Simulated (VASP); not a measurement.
Level of theory: PBEsol GGA, VASP's PBE PAW potentials (set 64) (plane waves; VASP 6.6.1).

A VASP calculation is set up with these files.

**POSCAR**
```
BBi
1.0
  3.7061534637   0.0000000000   0.0000000000
 -1.8530767318   3.2096225656   0.0000000000
  0.0000000000   0.0000000000   6.0937398292
B Bi
2 2
Direct
  0.0000000000   0.0000000000   1.0000000000
  0.0000000000   0.0000000000   0.5000000000
  0.3333330000   0.6666670000   0.2500000000
  0.6666670000   0.3333330000   0.7500000000
```

### INCAR
```
# general
SYSTEM   =  BBi
PREC     =  Accurate
ENCUT    =  520   # plane-wave cut-off (eV)
LREAL    =  F
LASPH    =  T   # aspherical one-centre terms
ICHARG   =  11   # fixed density

# electronic loop
EDIFF    =  1E-7   # SCF stop (eV)
NELM     =  100
ALGO     =  Normal   # blocked Davidson
LMAXMIX  =  4

# smearing
ISMEAR   =  0   # Gaussian
SIGMA    =  0.05

# functional
GGA      =  PS

# output
LWAVE    =  F
LCHARG   =  F
LORBIT   =  11
```

KPOINTS:
```
k-points along high-symmetry lines
10
Line-mode
Reciprocal
  0.000000   0.000000   0.000000 ! GAMMA
  0.500000  -0.000000   0.000000 ! M

  0.500000  -0.000000   0.000000 ! M
  0.333333   0.333333   0.000000 ! K

  0.333333   0.333333   0.000000 ! K
  0.000000   0.000000   0.000000 ! GAMMA

  0.000000   0.000000   0.000000 ! GAMMA
  0.000000   0.000000   0.500000 ! A

  0.000000   0.000000   0.500000 ! A
  0.500000  -0.000000   0.500000 ! L

  0.500000  -0.000000   0.500000 ! L
  0.333333   0.333333   0.500000 ! H

  0.333333   0.333333   0.500000 ! H
  0.000000   0.000000   0.500000 ! A

  0.500000  -0.000000   0.500000 ! L
  0.500000  -0.000000   0.000000 ! M

  0.333333   0.333333   0.500000 ! H
  0.333333   0.333333   0.000000 ! K
```

POTCAR, in this order: B Bi_d (PBE.64 set). Program: vasp_std. Read from the step before: CHGCAR.

What VASP printed:

File OUTCAR:
```
 ion  position               nearest neighbor table
   1  0.000  0.000  0.000-   3 2.63   4 2.63   3 2.63   4 2.63   4 2.63   3 2.63
   2  0.000  0.000  0.500-   3 2.63   4 2.63   3 2.63   4 2.63   4 2.63   3 2.63
   3  0.333  0.667  0.250-   1 2.63   2 2.63   1 2.63   2 2.63   1 2.63   2 2.63   4 3.72   4 3.72
                             4 3.72   4 3.72   4 3.72   4 3.72
   4  0.667  0.333  0.750-   1 2.63   2 2.63   1 2.63   2 2.63   1 2.63   2 2.63   3 3.72   3 3.72
                             3 3.72   3 3.72   3 3.72   3 3.72
  LATTYP: Found a hexagonal cell.
 ALAT       =     3.7061534637
 C/A-ratio  =     1.6442222074
 Subroutine PRICEL returns:
 Original cell was already a primitive cell.
 Subroutine GETGRP returns: Found 24 space group operations
The static configuration has the point symmetry D_3d.
 The point group associated with its full space group is D_6h.
The dynamic configuration has the point symmetry D_3d.
 Subroutine INISYM returns: Found 24 space group operations
   k-points           NKPTS =     90   k-points in BZ     NKDIM =     90   number of bands    NBANDS=     22
   number of dos      NEDOS =    301   number of ions     NIONS =      4
   total plane-waves  NPLWV =  37632
   dimension x,y,z NGX =    28 NGY =   28 NGZ =   48
   dimension x,y,z NGXF=    56 NGYF=   56 NGZF=   96
   ions per type =               2   2
   PREC   = accura    normal or accurate (medium, high low for compatibility)
   ISTART =      0    job   : 0-new  1-cont  2-samecut
   ICHARG =     11    charge: 1-file 2-atom 10-const
   ISPIN  =      1    spin polarized calculation?
   LNONCOLLINEAR =      F non collinear calculations
   LSORBIT =      F    spin-orbit coupling
   INIWAV =      1    electr: 0-lowe 1-rand  2-diag
   ENCUT  =  520.0 eV  38.22 Ry    6.18 a.u.   6.89  6.89 11.33*2*pi/ulx,y,z
   NELM   =    100;   NELMIN=  2; NELMDL= -5     # of ELM steps
   EDIFF  = 0.1E-06   stopping-criterion for ELM
   LREAL  =      F    real-space projection
   NLSPLINE    = F    spline interpolate recip. space projectors
   LMAXMIX     =    4 max onsite mixed and CHGCAR
   VOSKOWN=      0    Vosko Wilk Nusair interpolation
   EDIFFG = 0.1E-05   stopping-criterion for IOM
   NSW    =      0    number of steps for IOM
   NBLOCK =      1;   KBLOCK =      1    inner block; outer block
...
```

OSZICAR:
```
       N       E                     dE             d eps       ncg     rms          rms(c)
DAV:   1     0.343940708292E+03    0.34394E+03   -0.19537E+04  3960   0.202E+03
DAV:   2     0.142882355518E+02   -0.32965E+03   -0.32463E+03  4050   0.491E+02
DAV:   3    -0.153793806253E+02   -0.29668E+02   -0.28649E+02  4896   0.156E+02
DAV:   4    -0.164292585064E+02   -0.10499E+01   -0.10347E+01  4798   0.303E+01
DAV:   5    -0.164767087313E+02   -0.47450E-01   -0.47288E-01  5514   0.575E+00
DAV:   6    -0.164777671691E+02   -0.10584E-02   -0.10584E-02  5482   0.789E-01
DAV:   7    -0.164777890986E+02   -0.21929E-04   -0.21928E-04  5526   0.960E-02
DAV:   8    -0.164777895123E+02   -0.41367E-06   -0.41459E-06  5464   0.142E-02
DAV:   9    -0.164777895212E+02   -0.89058E-08   -0.86695E-08  3480   0.198E-03
   1 F= -.16477790E+02 E0= -.16476264E+02  d E =-.305094E-02
```

### OUTCAR
```
 val. band max:        8.4209159309   @ k =   0.3333   0.3333   0.3889

 cond. band min:       8.4491794939   @ k =   0.5000   0.0000   0.3333



 k-point     1 :       0.0000    0.0000    0.0000
  band No.  band energies     occupation
      1     -14.5820      2.00000
      2     -14.5820      2.00000
      3     -14.5687      2.00000
      4     -14.5687      2.00000
      5     -14.5676      2.00000
      6     -14.5604      2.00000
      7     -14.5433      2.00000
      8     -14.5433      2.00000
      9     -14.4915      2.00000
     10     -14.4915      2.00000
     11      -6.0950      2.00000
     12      -3.3222      2.00000
     13      -0.1554      2.00000
     14       7.6638      2.00000
     15       7.8497      2.00000
     16       7.8497      2.00000
     17       8.6674      0.00000
     18       9.7825      0.00000
     19       9.7825      0.00000
     20      10.0499      0.00000
     21      10.0499      0.00000
     22      10.3113      0.00000

 k-point     2 :       0.0556    0.0000    0.0000
  band No.  band energies     occupation
      1     -14.5839      2.00000
      2     -14.5792      2.00000
      3     -14.5695      2.00000
      4     -14.5661      2.00000
      5     -14.5647      2.00000
      6     -14.5582      2.00000
      7     -14.5451      2.00000
      8     -14.5447      2.00000
      9     -14.4930      2.00000
     10     -14.4908      2.00000
     11      -6.0520      2.00000
     12      -3.2876      2.00000
     13      -0.1087      2.00000
     14       6.8307      2.00000
     15       7.6755      2.00000
     16       8.4089      1.72181
     17       8.6930      0.00000
     18       9.3318      0.00000
     19       9.5646      0.00000
     20       9.7632      0.00000
     21      10.2070      0.00000
     22      11.1239      0.00000

 k-point     3 :       0.1111    0.0000    0.0000
  band No.  band energies     occupation
      1     -14.5884      2.00000
      2     -14.5710      2.00000
...
```

The density is held fixed in this step, so its total energy and stress have no physical meaning. The bands are those of a metal: the printed "val. band max" and "cond. band min" are only the levels nearest the Fermi level on this path, not the edges of a gap. Unless said otherwise, spin-orbit coupling is left out, though it shifts the bands of the heavy elements here.

The structure was generated: BBi was put into the NiAs type type (P6_3/mmc), which need not be its known phase. It was relaxed first, which changed the volume by +19 %.
